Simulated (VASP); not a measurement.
These are PBE GGA, VASP's PBE PAW potentials (set 64) (plane waves; VASP 6.6.1) values and carry that method's errors.

VASP ran on this input.

### POSCAR
```
CsBr
8.7729120
  0.4999999882   0.0000000000   0.0000000000
  0.0000000000   0.4999999882   0.0000000000
  0.0000000000   0.0000000000   0.4999999882
Cs Br
1 1
Cart
  0.0000000000   0.0000000000   0.0000000000
  0.2499999941   0.2499999941   0.2585490369
```

**KPOINTS**
```
Automatic mesh
0
Gamma
6 6 6
0 0 0
```

INCAR:
```
ALGO = Normal
EDIFF = 1E-7
ENCUT = 480
GGA = PE
ISIF = 2
ISMEAR = 0
LASPH = .TRUE.
LCHARG = .FALSE.
LMAXMIX = 4
LREAL = .FALSE.
LWAVE = .FALSE.
NELM = 100
PREC = Accurate
SIGMA = 0.05
SYSTEM = CsBr
```

POTCAR, in this order: Cs_sv Br (PBE.64 set). Program: vasp_std.

The run wrote:

File OSZICAR:
```
       N       E                     dE             d eps       ncg     rms          rms(c)
DAV:   1     0.948998915261E+02    0.94900E+02   -0.63351E+03   960   0.106E+03
DAV:   2     0.106174074060E+01   -0.93838E+02   -0.87317E+02  1460   0.177E+02
DAV:   3    -0.623138634282E+01   -0.72931E+01   -0.72723E+01  1196   0.563E+01
DAV:   4    -0.630476708765E+01   -0.73381E-01   -0.73357E-01  1116   0.683E+00
DAV:   5    -0.630542764013E+01   -0.66055E-03   -0.66048E-03  1196   0.630E-01    0.180E+00
DAV:   6    -0.605987357079E+01    0.24555E+00   -0.37060E-01  1096   0.305E+00    0.110E+00
DAV:   7    -0.601913885796E+01    0.40735E-01   -0.18488E-01  1184   0.220E+00    0.593E-01
DAV:   8    -0.602207003533E+01   -0.29312E-02   -0.12973E-02  1100   0.805E-01    0.958E-02
DAV:   9    -0.602253346872E+01   -0.46343E-03   -0.23193E-03  1160   0.296E-01    0.795E-02
DAV:  10    -0.602258856664E+01   -0.55098E-04   -0.16016E-04  1112   0.104E-01    0.112E-02
DAV:  11    -0.602259471618E+01   -0.61495E-05   -0.31457E-05  1192   0.354E-02    0.464E-03
DAV:  12    -0.602259473061E+01   -0.14437E-07   -0.67848E-06  1124   0.163E-02    0.112E-03
DAV:  13    -0.602259474584E+01   -0.15229E-07   -0.17516E-07  1056   0.333E-03
   1 F= -.60225947E+01 E0= -.60225947E+01  d E =-.381567E-11
```

### OUTCAR
```
------------------------ aborting loop because EDIFF is reached ----------------------------------------
  FORCE on cell =-STRESS in cart. coord.  units (eV):
  Direction    XX          YY          ZZ          XY          YZ          ZX
  --------------------------------------------------------------------------------------
  Total        0.0412309      0.0412309      0.0380917      0.0000000      0.0000000      0.0000000
  in kB        0.7826949      0.7826949      0.7231028      0.0000000      0.0000000      0.0000000
  external PRESSURE =       0.7628308 kB  Pullay stress =       0.0000000 kB
  volume of cell :       84.40
      direct lattice vectors                 reciprocal lattice vectors
     4.386455896  0.000000000  0.000000000     0.227974480  0.000000000  0.000000000
     0.000000000  4.386455896  0.000000000     0.000000000  0.227974480  0.000000000
     0.000000000  0.000000000  4.386455896     0.000000000  0.000000000  0.227974480
 POSITION                                       TOTAL-FORCE (eV/Angst)
 -----------------------------------------------------------------------------------
      0.00000      0.00000      0.00000         0.000000      0.000000      0.043561
      2.19323      2.19323      2.26823         0.000000      0.000000     -0.043561
 -----------------------------------------------------------------------------------
    total drift:                                0.000000      0.000000     -0.000107
  FREE ENERGIE OF THE ION-ELECTRON SYSTEM (eV)
  ---------------------------------------------------
  free  energy   TOTEN  =        -6.0225947458 eV

  energy  without entropy=       -6.0225947458  energy(sigma->0) =       -6.02259475
```
(Selected blocks of OUTCAR.)

The compound is CsBr in the CsCl type structure. This cell was strained or had an atom moved on purpose.
